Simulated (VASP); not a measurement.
Method: LDA (Ceperley-Alder, Perdew-Zunger), VASP's LDA PAW potentials (set 64) (plane waves; VASP).

VASP ran on this input.

**KPOINTS**
```
kpoints
0
G
  9 9 9
```

### POSCAR
```
TaCo3
1
    3.5397600000     0.0000000000     0.0000000000
    0.0000000000     3.5397600000     0.0000000000
    0.0000000000     0.0000000000     3.5397600000
Ta Co
1 3
Direct
  0.0000000000   0.0000000000   0.0000000000
  0.0000000000   0.5000000000   0.5000000000
  0.5000000000   0.0000000000   0.5000000000
  0.5000000000   0.5000000000   0.0000000000
```

### INCAR
```
ENCUT=300
LREAL=.False.   # projection in real space or not
ISMEAR=-1   # Fermi-Dirac
ISIF=2   # forces and stress, cell fixed
LCHARG=.False.
SIGMA=0.1   # width (eV)
LWAVE=.False.
PREC=Accurate
NELM=100   # most electronic steps
ISPIN=2
SYSTEM=TaCo3
LORBIT=11   # lm-projected
LASPH=.True.
ALGO=Normal   # blocked Davidson
LMAXMIX=6   # l cut-off of mixed one-centre charges
EDIFF=1E-6   # SCF stop (eV)
```

POTCAR, in this order: Ta_pv Co (LDA.64 set). Program: vasp_std. The INCAR's line for the spin-polarised start is left out here.

At this cut-off the stress carries a Pulay error, which pulls relaxed volumes low. The run has a spin-polarised start. Unless said otherwise, spin-orbit coupling is left out, though it shifts the bands of the heavy elements here.

### Question
Predict the energy per atom (σ→0), cell moment, pressure, band gap (on the k-mesh).

### Answer

```
Item                                                         Value
------------------------  ----------------------------------------
energy per atom (σ→0)                               -9.650 eV/atom
cell moment                                                0.00 μB
band gap (on the k-mesh)  none (metal, semimetal or under 0.01 eV)
pressure                                                  4.43 GPa
```

File OSZICAR:
```
...
DAV:   9    -0.386701612102E+02    0.35039E-01   -0.81216E-02  5288   0.291E+00    0.131E+00
DAV:  10    -0.386628410820E+02    0.73201E-02   -0.70763E-03  5220   0.713E-01    0.634E-01
DAV:  11    -0.386612657706E+02    0.15753E-02   -0.13247E-03  5220   0.402E-01    0.166E-01
DAV:  12    -0.386613477313E+02   -0.81961E-04   -0.15492E-04  4460   0.144E-01    0.835E-02
DAV:  13    -0.386613283322E+02    0.19399E-04   -0.11487E-05  4932   0.394E-02    0.265E-02
DAV:  14    -0.386613247526E+02    0.35796E-05   -0.38458E-06  4416   0.185E-02    0.803E-03
DAV:  15    -0.386613247518E+02    0.82264E-09   -0.74238E-07  2232   0.785E-03
   1 F= -.38661325E+02 E0= -.38598056E+02  d E =-.126538E+00  mag=     0.0007
```

The structure comes from a computed database's TaCo3 entry, with the cell scaled, so the pressure and moment belong to this volume and not to a relaxed one; how it stands against other phases isn't given here. The cell was not relaxed at this level. The run is one of a series of settings (GGA removed, POTCAR Ta_pv Co (LDA.64 set) against the base run), some of them coarse on purpose.
